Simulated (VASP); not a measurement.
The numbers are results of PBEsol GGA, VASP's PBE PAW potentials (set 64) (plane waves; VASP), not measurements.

VASP ran on this input.

POSCAR:
```
CdCl2
1
    1.8989834482     1.0963789798     6.0312231957
   -1.8989834482     1.0963789798     6.0312231957
    0.0000000000    -2.1927569821     6.0312231970
Cd Cl
1 2
Direct
  0.0000000000   0.0000000000   0.0000000000
  0.7454631069   0.7454631069   0.7454631069
  0.2545368931   0.2545368931   0.2545368931
```

KPOINTS:
```
kpoints
0
gamma
6 6 6
```

INCAR:
```
# general
SYSTEM  = CdCl2
PREC    = Accurate
ENCUT   = 480
LREAL   = .FALSE.
LASPH   = .TRUE.

# electronic loop
EDIFF   = 1E-7
NELM    = 100
ALGO    = Normal
LMAXMIX = 4

# smearing
ISMEAR  = 0
SIGMA   = 0.05

# functional
GGA     = PS

# ions
IBRION  = 2
NSW     = 30
ISIF    = 2
EDIFFG  = -0.01

# output
LWAVE   = .FALSE.
LCHARG  = .FALSE.
```

POTCAR, in this order: Cd Cl (PBE.64 set). Program: vasp_std.

Task: Estimate the energy per atom (σ→0).

Result: 
| Item | Value |
|---|---|
| energy per atom (σ→0) | -2.806 eV/atom |

OSZICAR:
```
...
       N       E                     dE             d eps       ncg     rms          rms(c)
DAV:   1    -0.841731405702E+01    0.12619E-02   -0.67471E-01  1088   0.426E+00    0.456E-01
DAV:   2    -0.841958539410E+01   -0.22713E-02   -0.25204E-02  1406   0.105E+00    0.158E-01
DAV:   3    -0.841948905545E+01    0.96339E-04   -0.25643E-04  1412   0.117E-01    0.107E-01
DAV:   4    -0.841946456306E+01    0.24492E-04   -0.20596E-04  1313   0.827E-02    0.362E-02
DAV:   5    -0.841946592904E+01   -0.13660E-05   -0.25884E-05  1205   0.325E-02    0.177E-02
DAV:   6    -0.841946600651E+01   -0.77472E-07   -0.79917E-07  1352   0.685E-03
   3 F= -.84194660E+01 E0= -.84194660E+01  d E =-.191282E-02
```

The structure comes from a computed database's CdCl2 entry (R-3m); how it stands against other phases isn't given here. This cell was strained or had an atom moved on purpose. Symmetry was kept, so distortions that lower it aren't found.
